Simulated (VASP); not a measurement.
These are modified Becke-Johnson potential (mBJ), VASP's PBE PAW potentials (set 64) (plane waves; VASP) values and carry that method's errors.

The input files of a VASP run:

KPOINTS_OPT:
```
k-points along high-symmetry lines
15
Line-mode
Reciprocal
  0.000000   0.000000   0.000000 ! GAMMA
  0.500000   0.500000   0.000000 ! S

  0.000000   0.000000   0.000000 ! GAMMA
  0.000000   0.000000   0.500000 ! Z

  0.000000   0.000000   0.000000 ! GAMMA
  0.500000   0.000000   0.000000 ! X

  0.000000   0.000000   0.000000 ! GAMMA
  0.000000   0.500000   0.000000 ! Y

  0.000000   0.000000   0.000000 ! GAMMA
  0.500000   0.000000   0.500000 ! U

  0.000000   0.000000   0.000000 ! GAMMA
  0.000000   0.500000   0.500000 ! T

  0.500000   0.500000   0.000000 ! S
  0.500000   0.500000   0.500000 ! R

  0.000000   0.000000   0.500000 ! Z
  0.500000   0.500000   0.500000 ! R
```

POSCAR:
```
Sn
1
    4.6500697768     0.0000000000     0.0000000000
    0.0000000000     4.6500697768     0.0000000000
    0.0000000000     0.0000000000     6.4535873911
Sn
4
Direct
  0.0000000000   0.0000000000   0.0000000000
  0.5000000000   0.0000000000   0.2500000000
  0.5000000000   0.5000000000   0.5000000000
  0.0000000000   0.5000000000   0.7500000000
```

File KPOINTS:
```
Automatic mesh
0
Gamma
5 5 4
0 0 0
```

### INCAR
```
# general
SYSTEM  = Sn
PREC    = Accurate
ENCUT   = 400
LREAL   = .False.
LASPH   = .True.

# electronic loop
EDIFF   = 1E-6
NELM    = 200
ALGO    = Normal
LMAXMIX = 4
LMIXTAU = .True.

# smearing
ISMEAR  = 0
SIGMA   = 0.05

# functional
METAGGA = MBJ

# ions
ISIF    = 0

# output
LWAVE   = .False.
LCHARG  = .False.
LORBIT  = 11
```

POTCAR, in this order: Sn_d (PBE.64 set). Program: vasp_std. Read from the step before: WAVECAR.

Output of the run:

OSZICAR:
```
       N       E                     dE             d eps       ncg     rms          rms(c)
DAV:   1     0.117537764424E+04    0.11754E+04   -0.25761E+00  1591   0.143E+01    0.134E+00
DAV:   2     0.117519177486E+04   -0.18587E+00   -0.15224E+00  1190   0.853E+00    0.192E+00
DAV:   3     0.117524907283E+04    0.57298E-01   -0.10169E-01  1944   0.157E+00    0.195E+00
DAV:   4     0.117496987704E+04   -0.27920E+00   -0.79604E-02  1366   0.241E+00    0.243E+00
DAV:   5     0.117608279152E+04    0.11129E+01   -0.16831E-01  1478   0.439E+00    0.553E-01
DAV:   6     0.117646246544E+04    0.37967E+00   -0.96927E-02  1223   0.277E+00    0.406E-01
DAV:   7     0.117653049820E+04    0.68033E-01   -0.12748E-02  1442   0.645E-01    0.558E-01
DAV:   8     0.117657873716E+04    0.48239E-01   -0.22055E-03  1446   0.370E-01    0.583E-01
DAV:   9     0.117651194590E+04   -0.66791E-01   -0.13997E-02  1458   0.119E+00    0.276E-01
DAV:  10     0.117659212146E+04    0.80176E-01   -0.25688E-03  1250   0.391E-01    0.328E-01
DAV:  11     0.117659629448E+04    0.41730E-02   -0.30022E-04  1562   0.109E-01    0.332E-01
DAV:  12     0.117652285545E+04   -0.73439E-01   -0.43531E-03  1641   0.772E-01    0.132E-01
DAV:  13     0.117648392003E+04   -0.38935E-01   -0.24218E-03  1620   0.554E-01    0.432E-02
DAV:  14     0.117646969212E+04   -0.14228E-01   -0.40461E-04  1492   0.222E-01    0.697E-02
DAV:  15     0.117646920397E+04   -0.48816E-03   -0.14841E-05  1327   0.326E-02    0.695E-02
DAV:  16     0.117646920152E+04   -0.24510E-05   -0.29142E-07   748   0.466E-03    0.696E-02
DAV:  17     0.117646986629E+04    0.66478E-03   -0.20304E-07   629   0.483E-03    0.684E-02
DAV:  18     0.117647253807E+04    0.26718E-02   -0.20496E-06   924   0.709E-03    0.646E-02
DAV:  19     0.117650697293E+04    0.34435E-01   -0.21996E-04  1583   0.172E-01    0.284E-02
DAV:  20     0.117651576530E+04    0.87924E-02   -0.25561E-05  1292   0.431E-02    0.354E-02
DAV:  21     0.117651797560E+04    0.22103E-02   -0.20961E-05  1202   0.446E-02    0.336E-02
DAV:  22     0.117652137425E+04    0.33987E-02   -0.32023E-06  1114   0.880E-03    0.386E-02
DAV:  23     0.117652190859E+04    0.53434E-03   -0.35837E-07   611   0.532E-03    0.392E-02
DAV:  24     0.117651858530E+04   -0.33233E-02   -0.24438E-06   686   0.213E-02    0.324E-02
DAV:  25     0.117651604738E+04   -0.25379E-02   -0.73270E-06  1207   0.251E-02    0.239E-02
DAV:  26     0.117651671968E+04    0.67230E-03   -0.33804E-06   930   0.161E-02    0.215E-02
DAV:  27     0.117651439350E+04   -0.23262E-02   -0.42577E-06  1111   0.193E-02    0.123E-02
DAV:  28     0.117651265688E+04   -0.17366E-02   -0.26234E-06   921   0.126E-02    0.748E-03
DAV:  29     0.117651403843E+04    0.13816E-02   -0.11484E-06   758   0.588E-03    0.763E-03
DAV:  30     0.117651568051E+04    0.16421E-02   -0.96780E-07   716   0.110E-02    0.923E-03
DAV:  31     0.117651500496E+04   -0.67555E-03   -0.32649E-07   596   0.638E-03    0.743E-03
DAV:  32     0.117651309983E+04   -0.19051E-02   -0.14453E-06   597   0.138E-02    0.389E-03
DAV:  33     0.117651218425E+04   -0.91558E-03   -0.59855E-07   596   0.687E-03    0.216E-03
DAV:  34     0.117651202594E+04   -0.15831E-03   -0.92083E-08   594   0.222E-03    0.154E-03
DAV:  35     0.117651123019E+04   -0.79575E-03   -0.14748E-07   594   0.404E-03    0.930E-04
DAV:  36     0.117651150116E+04    0.27098E-03   -0.39784E-08   594   0.240E-03    0.397E-04
DAV:  37     0.117651156860E+04    0.67435E-04   -0.19481E-08   594   0.104E-03    0.322E-04
DAV:  38     0.117651159355E+04    0.24955E-04   -0.43207E-09   594   0.642E-04    0.266E-04
DAV:  39     0.117651162770E+04    0.34149E-04   -0.18282E-09   594   0.318E-04    0.234E-04
DAV:  40     0.117651161695E+04   -0.10754E-04   -0.43681E-10   594   0.195E-04    0.244E-04
DAV:  41     0.117651161334E+04   -0.36088E-05   -0.50513E-10   594   0.146E-04    0.267E-04
DAV:  42     0.117651169819E+04    0.84852E-04   -0.21833E-09   594   0.564E-04    0.120E-04
DAV:  43     0.117651170741E+04    0.92191E-05   -0.10229E-09   594   0.156E-04    0.111E-04
DAV:  44     0.117651172188E+04    0.14466E-04   -0.22452E-10   594   0.119E-04    0.899E-05
DAV:  45     0.117651175335E+04    0.31474E-04   -0.41578E-10   594   0.181E-04    0.365E-05
DAV:  46     0.117651175832E+04    0.49675E-05   -0.13463E-10   594   0.663E-05    0.223E-05
DAV:  47     0.117651176379E+04    0.54691E-05   -0.66812E-11   594   0.419E-05    0.167E-05
DAV:  48     0.117651176353E+04   -0.25654E-06   -0.18258E-11   594   0.293E-05
   1 F= 0.11765118E+04 E0= 0.11765118E+04  d E =-.128886E-03
       N       E                     dE             ncg
       N       E                     dE             ncg
       N       E                     dE             ncg
       N       E                     dE             ncg
       N       E                     dE             ncg
       N       E                     dE             ncg
       N       E                     dE             ncg
```

File OUTCAR:
```
------------------------ aborting loop because EDIFF is reached ----------------------------------------
  volume of cell :      139.55
      direct lattice vectors                 reciprocal lattice vectors
     4.650069777  0.000000000  0.000000000     0.215050536  0.000000000  0.000000000
     0.000000000  4.650069777  0.000000000     0.000000000  0.215050536  0.000000000
     0.000000000  0.000000000  6.453587391     0.000000000  0.000000000  0.154952577
 POSITION                                       TOTAL-FORCE (eV/Angst)
 -----------------------------------------------------------------------------------
      0.00000      0.00000      0.00000        -0.000000     -0.000000      0.000000
      2.32503      0.00000      1.61340        -0.000000      0.000000     -0.000000
      2.32503      2.32503      3.22679         0.000000     -0.000000      0.000000
      0.00000      2.32503      4.84019         0.000000     -0.000000      0.000000
 -----------------------------------------------------------------------------------
    total drift:                                0.000000      0.000000      0.000000
  FREE ENERGIE OF THE ION-ELECTRON SYSTEM (eV)
  ---------------------------------------------------
  free  energy   TOTEN  =      1176.5117635323 eV

  energy  without entropy=     1176.5118924180  energy(sigma->0) =     1176.51182798

     CMBJ =    1.0000

     CMBJA=   -0.0120

     CMBJB=    1.0230

     CMBJE=    0.5000

    CMBJ =    1.1964

 total charge

# of ion       s       p       d       tot
------------------------------------------
    1        1.031   1.233   9.966  12.229
    2        1.031   1.233   9.966  12.229
    3        1.031   1.233   9.966  12.229
    4        1.031   1.233   9.966  12.229
--------------------------------------------------
tot          4.123   4.930  39.864  48.918
```
(Selected blocks of OUTCAR.)

OUTCAR:
```
 val. band max:        5.4085515373   @ k =   0.0000   0.0000   0.0000

 cond. band min:       5.5432061860   @ k =   0.0000   0.0000   0.0000


 Fermi energy:         5.4812303698

 k-point     1 :       0.0000    0.0000    0.0000
  band No.  band energies     occupation
      1     -16.7576      2.00000
      2     -16.7576      2.00000
      3     -16.7138      2.00000
      4     -16.7124      2.00000
      5     -16.7124      2.00000
      6     -16.6296      2.00000
      7     -16.6215      2.00000
      8     -16.6150      2.00000
      9     -16.6150      2.00000
     10     -16.4746      2.00000
     11     -16.4746      2.00000
     12     -16.4255      2.00000
     13     -16.4255      2.00000
     14     -16.3759      2.00000
     15     -16.3759      2.00000
     16     -16.3599      2.00000
     17     -16.3487      2.00000
     18     -16.3313      2.00000
     19     -16.3095      2.00000
     20     -16.3095      2.00000
     21      -4.9529      2.00000
     22      -1.8816      2.00000
     23      -1.8816      2.00000
     24       2.9805      2.00000
     25       2.9805      2.00000
     26       5.0342      2.00000
     27       5.4085      1.96020
     28       5.4086      1.96019
     29       5.5432      0.07961
     30       6.5325      0.00000
     31       6.5325      0.00000
     32       7.6443      0.00000
     33       7.7045      0.00000

 k-point     2 :       0.2000    0.0000    0.0000
  band No.  band energies     occupation
      1     -16.7738      2.00000
      2     -16.7573      2.00000
      3     -16.7259      2.00000
      4     -16.7250      2.00000
      5     -16.7076      2.00000
      6     -16.6158      2.00000
      7     -16.6134      2.00000
      8     -16.5987      2.00000
      9     -16.5630      2.00000
     10     -16.4851      2.00000
     11     -16.4784      2.00000
     12     -16.4695      2.00000
     13     -16.4257      2.00000
     14     -16.3967      2.00000
     15     -16.3952      2.00000
...
```

mBJ is a potential without an energy functional, so only the levels count. Unless said otherwise, spin-orbit coupling is left out, though it shifts the bands of the heavy elements here.

The compound is Sn in the diamond structure, grey tin, stable below 13 °C. This cell is bulk tin strained as in a (001) film: stretched in the plane and shortened along the normal, so that c is less than √2 a. The band edges printed above come from the 5 × 5 × 4 mesh alone and overstate the gap: between Γ and X a filled level reaches 5.5025 eV, which leaves 0.04 eV at most.
